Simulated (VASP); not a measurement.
# LuTi: structure and properties in VASP, part 3 of 4

Aim: relax LuTi, then compute properties on the relaxed cell. The cell is invented: it takes the structure of a Materials Project entry for TiAl (space group 221 there), with some of its atoms replaced by other elements, volume scaled by an estimate. It may not be a known or stable phase.

VASP 6.6.1; r2SCAN-L, 4f electrons in the core; plane waves and PAW (Lu_3, Ti_sv); invented cell.

Still holding for the runs below: The data set Lu_3 holds the 4f electrons frozen in the core, so no f bands or f moments appear. This run has no spin polarisation. Its electron count is odd, so without a moment it is a metal by construction. The k-mesh is coarse for a metal.

So far. Step 4 (Second relaxation): It ends with forces that vanish by symmetry and a pressure of -0.02 GPa. The volume moved by under 0.01 %: the run met its threshold at the first step. Step 5 (Single point with fields (r2SCAN-L)): In this run the pressure is -0.02 GPa, small enough to go on. The relaxed cell has a = 3.572 Å (conventional setting).

## 6. Band structure (r2SCAN-L)

The mesh alone shows little of the dispersion and can miss band extrema, so KPOINTS_OPT adds a path through the symmetry points after the self-consistent cycle.

The input, INCAR:

```
SYSTEM = LuTi
PREC = Accurate
ENCUT = 400
EDIFF = 1E-06
NELM = 100
ISMEAR = 1
SIGMA = 0.2
LREAL = .FALSE.
ALGO = Normal
METAGGA = R2SCANL
LASPH = .TRUE.
NBANDS = 22
LORBIT = 11
LWAVE = .FALSE.
LCHARG = .FALSE.
```

The input, POSCAR:

```
LuTi
1.0
    3.5720902671      0.0000000000      0.0000000000
    0.0000000000      3.5720902671      0.0000000000
    0.0000000000      0.0000000000      3.5720902671
Lu Ti
1 1
Direct
    0.5000000000      0.5000000000      0.5000000000
    0.0000000000      0.0000000000      0.0000000000
```

The input, KPOINTS:

```
Automatic mesh
0
Gamma
6 6 6
0 0 0
```

The input, KPOINTS_OPT:

```
Line mode
16
Line-mode
Reciprocal
  0.00000000   0.00000000   0.00000000 GAMMA
  0.00000000   0.50000000   0.00000000 X

  0.00000000   0.50000000   0.00000000 X
  0.50000000   0.50000000   0.00000000 M

  0.50000000   0.50000000   0.00000000 M
  0.00000000   0.00000000   0.00000000 GAMMA

  0.00000000   0.00000000   0.00000000 GAMMA
  0.50000000   0.50000000   0.50000000 R

  0.50000000   0.50000000   0.50000000 R
  0.00000000   0.50000000   0.00000000 X

  0.50000000   0.50000000   0.00000000 M
  0.50000000   0.50000000   0.50000000 R
```

The projector-augmented-wave data sets are Lu_3 and Ti_sv (PBE family, release 64).

On the command line:

```
$ mpirun -np 1 vasp_std
```

What it wrote:

```text
[... set-up lines as in an earlier step ...]
 entering main loop
       N       E                     dE             d eps       ncg     rms          rms(c)
DAV:   1     0.479640631934E+01    0.47964E+01   -0.83672E+03  1320   0.983E+02
DAV:   2    -0.132952490381E+03   -0.13775E+03   -0.13375E+03  1368   0.465E+02
DAV:   3    -0.140805992603E+03   -0.78535E+01   -0.77766E+01  1612   0.822E+01
DAV:   4    -0.141063050095E+03   -0.25706E+00   -0.25668E+00  1150   0.901E+00
DAV:   5    -0.141084945463E+03   -0.21895E-01   -0.21883E-01  1340   0.193E+00    0.303E+01
DAV:   6    -0.140507399821E+03    0.57755E+00   -0.28310E+01  1266   0.288E+01    0.100E+01
DAV:   7    -0.139556916090E+03    0.95048E+00   -0.18726E+01  1360   0.204E+01    0.125E+01
DAV:   8    -0.139395299810E+03    0.16162E+00   -0.24926E+00  1260   0.859E+00    0.148E+00
DAV:   9    -0.139379916679E+03    0.15383E-01   -0.23817E-01  1452   0.317E+00    0.328E-01
DAV:  10    -0.139381375360E+03   -0.14587E-02   -0.45576E-03  1320   0.578E-01    0.191E-01
DAV:  11    -0.139382336112E+03   -0.96075E-03   -0.30950E-03  1132   0.497E-01    0.961E-02
DAV:  12    -0.139382337945E+03   -0.18326E-05   -0.26728E-04  1262   0.137E-01    0.182E-02
DAV:  13    -0.139382396176E+03   -0.58231E-04   -0.16268E-04  1324   0.108E-01    0.137E-02
DAV:  14    -0.139382400018E+03   -0.38422E-05   -0.13363E-05  1208   0.305E-02    0.646E-03
DAV:  15    -0.139382402114E+03   -0.20964E-05   -0.60068E-06  1310   0.207E-02    0.124E-03
DAV:  16    -0.139382403147E+03   -0.10323E-05   -0.15245E-06   942   0.103E-02    0.958E-04
DAV:  17    -0.139382403232E+03   -0.85739E-07   -0.25599E-07   562   0.479E-03
   1 F= -.13938240E+03 E0= -.13938304E+03  d E =0.191482E-02
 Start KPOINTS_OPT (optional k-point list driver)
k-point batch [1-20\96]
       N       E                     dE             ncg
DAV:   1    -0.500366990660E+04   -0.10843E+05     1316
DAV:   2    -0.766874732211E+04   -0.26651E+04     1404
DAV:   3    -0.782029337502E+04   -0.15155E+03     1596
DAV:   4    -0.782567567402E+04   -0.53823E+01     1126
DAV:   5    -0.782620491341E+04   -0.52924E+00     1364
DAV:   6    -0.782622256318E+04   -0.17650E-01     1226
DAV:   7    -0.782622316616E+04   -0.60298E-03     1404
DAV:   8    -0.782622318129E+04   -0.15125E-04      972
DAV:   9    -0.782622318165E+04   -0.35787E-06      764
[...]
k-point batch [81-96\96]
       N       E                     dE             ncg
DAV:   1    -0.214752457700E+04   -0.15920E+05     1044
DAV:   2    -0.422209920117E+04   -0.20746E+04     1104
DAV:   3    -0.433310578697E+04   -0.11101E+03     1310
DAV:   4    -0.433723833946E+04   -0.41326E+01      990
DAV:   5    -0.433748363777E+04   -0.24530E+00     1042
DAV:   6    -0.433749397179E+04   -0.10334E-01      978
DAV:   7    -0.433749440219E+04   -0.43040E-03     1094
DAV:   8    -0.433749441452E+04   -0.12337E-04      840
DAV:   9    -0.433749441505E+04   -0.53033E-06      610
```

Wall time 72 s (1 MPI rank of Intel Xeon Platinum 8375C at 2.90GHz (Ice Lake), shared host); peak memory 0.16 GiB.

OUTCAR, selected parts (step 6):

```text
   k-points           NKPTS =     20   k-points in BZ     NKDIM =     20   number of bands    NBANDS=     22

   NELECT =      21.0000    total number of electrons

 E-fermi :   4.8390

 k-point     1 :       0.0000    0.0000    0.0000
  band No.  band energies     occupation
    ...
      6     -21.6232      2.00000
      7     -21.6232      2.00000
      8      -1.1656      2.00000
      9       3.0865      2.00000
     10       3.0865      2.00000
     11       5.9748     -0.00000
     12       5.9748     -0.00000
     13       5.9748     -0.00000
     14       8.2338     -0.00000
     15       8.2338     -0.00000
    ...

  Total       -0.0021897     -0.0021897     -0.0021897     -0.0000000     -0.0000000      0.0000000
  in kB       -0.0769710     -0.0769710     -0.0769710     -0.0000000     -0.0000000      0.0000000
  external PRESSURE =      -0.0769710 kB  Pullay stress =       0.0000000 kB

  FREE ENERGIE OF THE ION-ELECTRON SYSTEM (eV)
  ---------------------------------------------------
  free  energy   TOTEN  =      -139.3824032325 eV

  energy  without entropy=     -139.3843180553  energy(sigma->0) =     -139.38304151

[... 9 parts as in an earlier step ...]

[... 8 further parts left out ...]
```

Spin-orbit coupling is off here; with elements this heavy it splits and shifts levels by tenths of an eV or more.

Numbers from this step:

| Property | Result |
| --- | --- |
| SCF cycles | 17 |
| bands | 22 |
| pressure | -0.007697 GPa |

Electronic bands along the path, in eV, zero at the Fermi level; # counts the bands kept:

```
          point     #1     #2     #3     #4     #5     #6    #7
              Γ  -6.00  -1.75  -1.75   1.14   1.14   1.14  3.39
0.53 of the way  -4.93  -1.51  -1.16   0.99   0.99   1.37  2.37
              X  -3.12  -2.44  -0.23   0.91   0.91   1.10  1.59
0.53 of the way  -2.53  -2.29  -0.14   0.26   0.36   0.45  2.20
              M  -2.40  -2.26  -0.02  -0.02   0.76   0.76  2.04
0.47 of the way  -4.02  -1.37  -0.73   0.46   0.47   1.01  2.37
              Γ  -6.00  -1.75  -1.75   1.14   1.14   1.14  3.39
0.47 of the way  -3.70  -0.79  -0.79   0.10   0.28   0.28  3.07
              R  -0.48  -0.48  -0.48  -0.30  -0.30  -0.30  2.08
0.47 of the way  -1.68  -1.67  -0.52  -0.22   0.10   0.12  2.21
              X  -3.12  -2.44  -0.23   0.91   0.91   1.10  1.59
      jump to M  -2.40  -2.26  -0.02  -0.02   0.76   0.76  2.04
0.47 of the way  -1.72  -1.44  -0.24  -0.24   0.23   0.23  2.06
              R  -0.48  -0.48  -0.48  -0.30  -0.30  -0.30  2.08
```

Of the projections kept (Lu, Ti), the largest for each band there; the rest of the weight can lie on other orbitals:

```
point       #1       #2       #3       #4       #5       #6       #7
    Γ  Lu 0.73  Ti 0.59  Ti 0.59  Ti 0.87  Ti 0.87  Ti 0.87  Ti 0.52
    X  Lu 0.85  Lu 0.56  Ti 1.00  Ti 0.93  Ti 0.93  Lu 1.00  Ti 1.00
    M  Lu 0.52  Lu 0.53  Ti 0.72  Ti 0.72  Lu 0.79  Lu 0.79  Ti 1.00
    Γ  Lu 0.73  Ti 0.59  Ti 0.59  Ti 0.87  Ti 0.87  Ti 0.87  Ti 0.52
    R  Lu 0.82  Lu 0.82  Lu 0.82  Ti 0.72  Ti 0.72  Ti 0.72  Ti 1.00
    X  Lu 0.85  Lu 0.56  Ti 1.00  Ti 0.93  Ti 0.93  Lu 1.00  Ti 1.00
```

There is no gap at this level.

## 7. Total and projected DOS (r2SCAN-L)

A density of states needs more k-points than a total energy; ISMEAR = -5 takes tetrahedra, and LORBIT projects the states on the PAW spheres. The mesh is finer than in the run before.

Edit INCAR of step 6 so:

```diff
@@ -5,3 +5,3 @@
 NELM = 100
-ISMEAR = 1
+ISMEAR = -5
 SIGMA = 0.2
@@ -15 +15,2 @@
 LCHARG = .FALSE.
+NEDOS = 2001
```

POSCAR is that of step 6.

The input, KPOINTS:

```
Automatic mesh
0
Gamma
9 9 9
0 0 0
```

On the command line:

```
$ mpirun -np 1 vasp_std
```

What it wrote:

```text
[... set-up lines as in an earlier step ...]
 entering main loop
       N       E                     dE             d eps       ncg     rms          rms(c)
DAV:   1     0.747366147043E+00    0.74737E+00   -0.82739E+03  2316   0.961E+02
DAV:   2    -0.133241539037E+03   -0.13399E+03   -0.13011E+03  2448   0.448E+02
DAV:   3    -0.140799675568E+03   -0.75581E+01   -0.75043E+01  2750   0.818E+01
DAV:   4    -0.141064304778E+03   -0.26463E+00   -0.26296E+00  1974   0.918E+00
DAV:   5    -0.141092554109E+03   -0.28249E-01   -0.28229E-01  2448   0.240E+00    0.305E+01
DAV:   6    -0.140500223799E+03    0.59233E+00   -0.27011E+01  2228   0.287E+01    0.101E+01
DAV:   7    -0.139586281870E+03    0.91394E+00   -0.19950E+01  2424   0.206E+01    0.126E+01
DAV:   8    -0.139407572972E+03    0.17871E+00   -0.28207E+00  2148   0.874E+00    0.171E+00
DAV:   9    -0.139383316001E+03    0.24257E-01   -0.31922E-01  2552   0.362E+00    0.352E-01
DAV:  10    -0.139384677322E+03   -0.13613E-02   -0.60162E-03  1980   0.625E-01    0.199E-01
DAV:  11    -0.139385747669E+03   -0.10703E-02   -0.46989E-03  2190   0.584E-01    0.121E-01
DAV:  12    -0.139385635350E+03    0.11232E-03   -0.43051E-04  2050   0.151E-01    0.190E-02
DAV:  13    -0.139385683257E+03   -0.47907E-04   -0.11338E-04  2384   0.933E-02    0.620E-03
DAV:  14    -0.139385691618E+03   -0.83611E-05   -0.39503E-05  2084   0.513E-02    0.629E-03
DAV:  15    -0.139385692769E+03   -0.11511E-05   -0.29452E-06  2268   0.160E-02    0.107E-03
DAV:  16    -0.139385692820E+03   -0.51048E-07   -0.21298E-06  1784   0.115E-02
   1 F= -.13938569E+03 E0= -.13938569E+03  d E =0.000000E+00
 -----------------------------------------------------------------------------
|                                                                             |
|           W    W    AA    RRRRR   N    N  II  N    N   GGGG   !!!           |
|           W    W   A  A   R    R  NN   N  II  NN   N  G    G  !!!           |
|           W    W  A    A  R    R  N N  N  II  N N  N  G       !!!           |
|           W WW W  AAAAAA  RRRRR   N  N N  II  N  N N  G  GGG   !            |
|           WW  WW  A    A  R   R   N   NN  II  N   NN  G    G                |
|           W    W  A    A  R    R  N    N  II  N    N   GGGG   !!!           |
|                                                                             |
|     Tetrahedron method does not include variations of the Fermi             |
|     occupations, so forces and stress will be inaccurate. We suggest        |
|     using a different smearing scheme ISMEAR = 1 or 2 for metals in         |
|     relaxations.                                                            |
|                                                                             |
 -----------------------------------------------------------------------------
```

The job ended after 34 s (1 MPI rank; peak memory 0.16 GiB).

Parts of OUTCAR (step 7):

```text
   k-points           NKPTS =     35   k-points in BZ     NKDIM =     35   number of bands    NBANDS=     22

   NELECT =      21.0000    total number of electrons

 E-fermi :   4.8580

 k-point     1 :       0.0000    0.0000    0.0000
  band No.  band energies     occupation
    ...
      6     -21.6206      2.00000
      7     -21.6206      2.00000
      8      -1.1659      2.00000
      9       3.0909      2.00000
     10       3.0909      2.00000
     11       5.9829      0.00000
     12       5.9829      0.00000
     13       5.9829      0.00000
     14       8.2411      0.00000
     15       8.2411      0.00000
    ...

  Total       -0.0512144     -0.0512144     -0.0512144     -0.0000000      0.0000000     -0.0000000
  in kB       -1.8002592     -1.8002592     -1.8002592     -0.0000000      0.0000000     -0.0000000
  external PRESSURE =      -1.8002592 kB  Pullay stress =       0.0000000 kB

  FREE ENERGIE OF THE ION-ELECTRON SYSTEM (eV)
  ---------------------------------------------------
  free  energy   TOTEN  =      -139.3856928201 eV

  energy  without entropy=     -139.3856928201  energy(sigma->0) =     -139.38569282

[... 7 parts as in an earlier step ...]

[... 10 further parts left out ...]
```

The DOS at the Fermi level is high for the number of transition-metal atoms. It is one value on this mesh and may be a narrow spike; if it stands, a magnetic instability is possible, which a run without spin can't show. With tetrahedra the forces and stress of a metal are not exact derivatives of the energy.

This step gave:

```yaml
scf_cycles: 16
irreducible_k_points: 35
free_energy_toten: -139.3857 eV
fermi_energy: 4.858 eV
pressure: -0.1800 GPa
dos_at_the_fermi_level: 5.408 states/eV/cell
```

The density of states has structure finer than the step of the table below, so its rows give means over 0.5 eV, whole bins alone (the curve runs from -12.0 to 4.14 eV). Peaks (eV: height): total -0.39: 5.70, 0.32: 6.28, 2.21: 5.46, 2.68: 5.01; Ti d -0.39: 2.24, 0.28: 2.97, 2.21: 3.99, 2.37: 3.10; Lu d 2.72: 1.28, 2.92: 1.79, 3.16: 1.43, 3.98: 1.54; Lu p -1.45: 0.245, -0.39: 0.329, 0.32: 0.660, 2.68: 0.216.

States under -12.0 eV and over 4.1 eV are left out. Table of density of states by energy, zero at the Fermi level; means over each step; values in states/eV/cell:

```
energy (eV)   total     Ti d     Lu d     Lu p
       -6.5       0        0        0        0
       -6.0  0.0195        0        0   2.4e-4
       -5.5   0.136   1.2e-4   2.5e-4  0.00411
       -5.0   0.223   7.9e-4  0.00134   0.0115
       -4.5   0.303  0.00256  0.00386   0.0214
       -4.0   0.398  0.00685  0.00987   0.0336
       -3.5   0.566   0.0178   0.0239   0.0508
       -3.0   0.762   0.0450   0.0494   0.0713
       -2.5   0.819   0.0888   0.0991   0.0692
       -2.0    1.71    0.292    0.247    0.174
       -1.5    2.50    0.657    0.447    0.193
       -1.0    1.47    0.486    0.261    0.101
       -0.5    2.73    0.988    0.479    0.192
        0.0    5.05     2.29    0.760    0.530
        0.5    4.83     2.60    0.627    0.385
        1.0    2.10     1.47    0.211   0.0519
        1.5   0.337    0.254   0.0263  0.00608
        2.0    1.52     1.06    0.204   0.0209
        2.5    4.25     2.47    0.837    0.113
        3.0    3.48     1.34     1.24    0.153
        3.5    1.93    0.531    0.907   0.0635
```

The finer mesh and the other smearing move the Fermi level by +0.02 eV from the 6×6×6 run, a small shift, which tests the Fermi level alone. Of the states within 0.3 eV of the Fermi level, the largest shares in the PAW spheres are Ti d 45 %, Lu d 15 % and Lu p 10 %. The rest lies in smaller channels or between the spheres.

[end of part 3 of 4]

[Lines on the potential files, build, host, timing and source positions are cut from VASP's logs without a mark.]

[Logs are printed without paths, hosts, clocks, repeated set-up lines and the standing remarks that a program may print on its own settings, such as how far it seeks lower states.]

[Hosts, paths, dates, database ids (printed as entryN), source tags and the programs' standing remarks are cut or masked in the printed files.]

[A measured line is paired with the nearest computed mode of its activity, which favours agreement.]

[In band tables of VASP the shares of atoms and orbitals are scaled to a sum of 1 inside the atoms' spheres.]
